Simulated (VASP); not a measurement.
Output of a VASP run:

### OSZICAR
```
       N       E                     dE             d eps       ncg     rms          rms(c)
DAV:   1     0.531980191360E+03    0.53198E+03   -0.23914E+04  3000   0.193E+03
DAV:   2     0.170244287410E+02   -0.51496E+03   -0.50478E+03  3038   0.511E+02
DAV:   3    -0.498656570599E+02   -0.66890E+02   -0.65338E+02  4519   0.178E+02
DAV:   4    -0.527449311860E+02   -0.28793E+01   -0.28005E+01  3699   0.348E+01
DAV:   5    -0.528226993915E+02   -0.77768E-01   -0.77668E-01  3922   0.611E+00    0.533E+01
DAV:   6    -0.462633633112E+02    0.65593E+01   -0.44817E+01  4528   0.607E+01    0.233E+01
DAV:   7    -0.456931380808E+02    0.57023E+00   -0.54826E+00  4596   0.278E+01    0.156E+01
DAV:   8    -0.455508043069E+02    0.14233E+00   -0.54320E-01  4706   0.839E+00    0.785E-01
DAV:   9    -0.455477558780E+02    0.30484E-02   -0.30220E-02  3676   0.129E+00    0.398E-01
DAV:  10    -0.455462311470E+02    0.15247E-02   -0.58404E-03  4054   0.910E-01    0.141E-01
DAV:  11    -0.455461276561E+02    0.10349E-03   -0.12212E-03  3754   0.266E-01    0.535E-02
DAV:  12    -0.455461167423E+02    0.10914E-04   -0.84717E-05  4261   0.109E-01    0.171E-02
DAV:  13    -0.455461176718E+02   -0.92955E-06   -0.88008E-06  3597   0.224E-02
   1 F= -.43592794E+02 E0= -.43592905E+02  d E =-.435928E+02
```

OUTCAR:
```
------------------------ aborting loop because EDIFF is reached ----------------------------------------
  FORCE on cell =-STRESS in cart. coord.  units (eV):
  Direction    XX          YY          ZZ          XY          YZ          ZX
  --------------------------------------------------------------------------------------
  Total        1.9173815      1.9173815      1.9149647      0.0000000      0.0000000      0.0000000
  in kB       49.0799853     49.0799853     49.0181229      0.0000000      0.0000000      0.0000000
  external PRESSURE =      -0.9406355 kB  Pullay stress =      50.0000000 kB
  volume of cell :       62.59
      direct lattice vectors                 reciprocal lattice vectors
     4.454721380  0.000000000  0.000000000     0.224480930  0.000000000  0.000000000
     0.000000000  4.454721380  0.000000000     0.000000000  0.224480930  0.000000000
     0.000000000  0.000000000  3.154086431     0.000000000  0.000000000  0.317049016
  FREE ENERGIE OF THE ION-ELECTRON SYSTEM (eV)
  ---------------------------------------------------
  free  energy   TOTEN  =       -45.5461176718 eV

  energy  without entropy=      -45.5464501062  energy(sigma->0) =      -45.54622848
  enthalpy is  TOTEN    =       -43.5927944886 eV   P V=        1.9533231832

 reached required accuracy - stopping structural energy minimisation
```
(Selected blocks of OUTCAR.)

### POSCAR
```
IrO2
1
    4.4547213796     0.0000000000     0.0000000000
   -0.0000000000     4.4547213796     0.0000000000
    0.0000000000     0.0000000000     3.1540864309
Ir O
2 4
Direct
  0.0000000000   1.0000000000   0.0000000000
  0.5000000000   0.5000000000   0.5000000000
  0.3089925802   0.3089925802   1.0000000000
  0.8089925802   0.1910074198   0.5000000000
  0.1910074198   0.8089925802   0.5000000000
  0.6910074198   0.6910074198   0.0000000000
```

### Question
Reconstruct the remaining input files.

### Answer
This is not unique; one that fits is the input of the run itself, PBEsol GGA, plane waves, VASP's PBE PAW potentials (set 64).

### KPOINTS
```
kpoints
0
Gamma
 7 7 10
0 0 0
```

**INCAR**
```
! general
SYSTEM  = IrO2
PREC    = Accurate
ENCUT   = 620   ! plane-wave cut-off (eV)
LREAL   = .FALSE.   ! projection in real space or not
LASPH   = .TRUE.

! electronic loop
EDIFF   = 1E-6   ! SCF stop (eV)
NELM    = 100   ! most electronic steps
ALGO    = Normal
LMAXMIX = 6

! smearing
ISMEAR  = 1   ! Methfessel-Paxton
SIGMA   = 0.1

! functional
GGA     = PS

! ions
IBRION  = 2   ! conjugate gradients
NSW     = 40   ! most ionic steps
ISIF    = 3   ! ions, shape and volume
EDIFFG  = -0.02   ! ionic stop
PSTRESS = 50   ! kbar

! output
LWAVE   = .FALSE.
LCHARG  = .FALSE.
```

POTCAR, in this order: Ir O (PBE.64 set). Program: vasp_std.

The compound is IrO2 in the rutile structure. It was relaxed first under an external pressure of 5 GPa.
